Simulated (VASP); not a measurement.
Given:

```
AlSrO3
1.0
    3.79137     0.00000     0.00000
    0.00000     3.79137     0.00000
    0.00000     0.00000     3.79137
Sr Al O
1 1 3
Direct
  0.00000   0.00000   0.00000
  0.50000   0.50000   0.50000
  0.50000   0.50000   0.00000
  0.00000   0.50000   0.50000
  0.50000   0.00000   0.50000
```

Calculation: PBEsol GGA, VASP's PBE PAW potentials (set 64) (plane waves; VASP 6.6.1). Run with 520 eV cut-off, Gaussian smearing of 0.050 eV, potentials Sr_sv Al O.

The run has a spin-polarised start. Other spin orders were not tried in this run.

Give the spin-up energies of bands 8 to 16 at the high-symmetry points, in eV from the Fermi level.

```
band      Γ      X      M      R
----  -----  -----  -----  -----
8     -4.44  -4.40  -5.57  -7.30
9     -4.44  -4.40  -4.17  -2.92
10    -4.44  -3.74  -3.53  -2.92
11    -1.11  -2.57  -2.26  -2.92
12    -1.11  -2.02  -2.26  -1.48
13    -1.11  -1.60  -1.53  -1.48
14    -0.30  -1.60  -1.53   0.13
15    -0.30  -0.92  -1.50   0.13
16    -0.30  -0.92   0.03   0.13
```

Give the spin-down energies of bands 8 to 16 at the high-symmetry points, in eV from the Fermi level.

```
band      Γ      X      M      R
----  -----  -----  -----  -----
8     -4.19  -4.16  -5.38  -7.16
9     -4.19  -4.16  -3.81  -2.51
10    -4.19  -3.50  -3.31  -2.51
11    -0.57  -2.13  -1.82  -2.51
12    -0.57  -1.58  -1.82  -1.19
13    -0.57  -1.11  -1.22  -1.19
14     0.18  -1.11  -1.04   0.73
15     0.18  -0.46  -1.04   0.73
16     0.18  -0.46   0.62   0.73
```

It has no gap at this level: it comes out as a metal or semimetal.

The structure comes from a computed database's SrAlO3 entry (Pm-3m); how it stands against other phases isn't given here. It was relaxed first.
